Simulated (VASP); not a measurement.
The input files of a VASP run:

**POSCAR**
```
Y
1
   -2.0222360000     2.0222360000     2.0222360000
    2.0222360000    -2.0222360000     2.0222360000
    2.0222360000     2.0222360000    -2.0222360000
Y
1
Direct
  0.0000000000   0.0000000000   0.0000000000
```

KPOINTS:
```
Automatic mesh
0
Gamma
10 10 10
0 0 0
```

### INCAR
```
SYSTEM = Y
PREC = Accurate
ENCUT = 400
EDIFF = 1E-6
NELM = 100
ALGO = Normal
LREAL = .FALSE.
LASPH = .TRUE.
ISMEAR = 1
SIGMA = 0.1
LMAXMIX = 4
LWAVE = .FALSE.
LCHARG = .FALSE.
ISIF = 2
METAGGA = R2SCAN
LEPSILON = .TRUE.
```

POTCAR, in this order: Y_sv (PBE.64 set). Program: vasp_std.

Output of the run:

**standard output**
```
 POSCAR found type information on POSCAR Y
 POSCAR found :  1 types and       1 ions
 Reading from existing POTCAR
 Reading from existing POTCAR

 -----------------------------------------------------------------------------
|                                                                             |
|               ----> ADVICE to this user running VASP <----                  |
|                                                                             |
|     You enforced a specific xc type in the INCAR file but a different       |
|     type was found in the POTCAR file.                                      |
|     I HOPE YOU KNOW WHAT YOU ARE DOING!                                     |
|                                                                             |
 -----------------------------------------------------------------------------

 LDA part: xc-table for (None), standard interpolation
 POSCAR, INCAR and KPOINTS ok, starting setup
 WAVECAR not read
 entering main loop
       N       E                     dE             d eps       ncg     rms          rms(c)
DAV:   1    -0.216537053973E+00   -0.21654E+00   -0.51533E+03   862   0.918E+02
DAV:   2    -0.227895623148E+02   -0.22573E+02   -0.22251E+02  1022   0.152E+02
DAV:   3    -0.238154449987E+02   -0.10259E+01   -0.10038E+01  1287   0.221E+01
DAV:   4    -0.238422485051E+02   -0.26804E-01   -0.26760E-01  1248   0.300E+00
DAV:   5    -0.238425638691E+02   -0.31536E-03   -0.31489E-03  1257   0.224E-01    0.231E+01
DAV:   6    -0.202010924237E+02    0.36415E+01   -0.43364E+00  1127   0.120E+01    0.174E+01
DAV:   7    -0.201637755957E+02    0.37317E-01   -0.24858E-01  1109   0.454E+00    0.630E+00
DAV:   8    -0.201730081953E+02   -0.92326E-02   -0.54228E-02  1068   0.218E+00    0.656E-01
DAV:   9    -0.201720763429E+02    0.93185E-03   -0.13099E-02   934   0.989E-01    0.270E-01
DAV:  10    -0.201720435643E+02    0.32779E-04   -0.23371E-04  1177   0.138E-01    0.130E-01
DAV:  11    -0.201720308610E+02    0.12703E-04   -0.71124E-05  1059   0.917E-02    0.579E-02
DAV:  12    -0.201720305312E+02    0.32986E-06   -0.21308E-06  1168   0.993E-03
   1 F= -.20172031E+02 E0= -.20172538E+02  d E =0.152316E-02

 -----------------------------------------------------------------------------
|                                                                             |
|     EEEEEEE  RRRRRR   RRRRRR   OOOOOOO  RRRRRR      ###     ###     ###     |
|     E        R     R  R     R  O     O  R     R     ###     ###     ###     |
|     E        R     R  R     R  O     O  R     R     ###     ###     ###     |
|     EEEEE    RRRRRR   RRRRRR   O     O  RRRRRR       #       #       #      |
|     E        R   R    R   R    O     O  R   R                               |
|     E        R    R   R    R   O     O  R    R      ###     ###     ###     |
|     EEEEEEE  R     R  R     R  OOOOOOO  R     R     ###     ###     ###     |
|                                                                             |
|     You have switched on METAGGA and linear-response routines. This         |
|     combination is currently not supported. If you have selected            |
|     LEPSILON=.TRUE., you can try using LCALCEPS=.TRUE. instead. In all      |
|     other cases, VASP will stop. SOOO sorry...                              |
|                                                                             |
|       ---->  I REFUSE TO CONTINUE WITH THIS SICK JOB ... BYE!!! <----       |
|                                                                             |
 -----------------------------------------------------------------------------
```

Question: From input and log, find the fault in this run and mend it.

Answer: The cause: LEPSILON was set with a meta-GGA. VASP stops with an error: You have switched on METAGGA and linear-response routines. This combination is currently not supported. If you have selected LEPSILON=.TRUE., you can try using LCALCEPS=.TRUE. instead. In all other cases, VASP will stop. SOOO sorry... ----> I REFUSE TO CONTINUE WITH THIS SICK JOB ... BYE!!! <---- To mend it, remove LEPSILON: this cell is a metal, which has no finite static electronic dielectric constant to compute. For an insulator, one would use a GGA with LEPSILON, or finite fields (LCALCEPS) with the meta-GGA. The plain static run on this cell, without LEPSILON (PBE GGA, plane waves, VASP's PBE PAW potentials (set 64)) converges, and its OSZICAR ends with
```
   1 F= -.63060034E+01 E0= -.63058614E+01  d E =-.426167E-03
```

The structure was generated: Y was put into the bcc type (Im-3m), which need not be its known phase. The cell was not relaxed at this level.
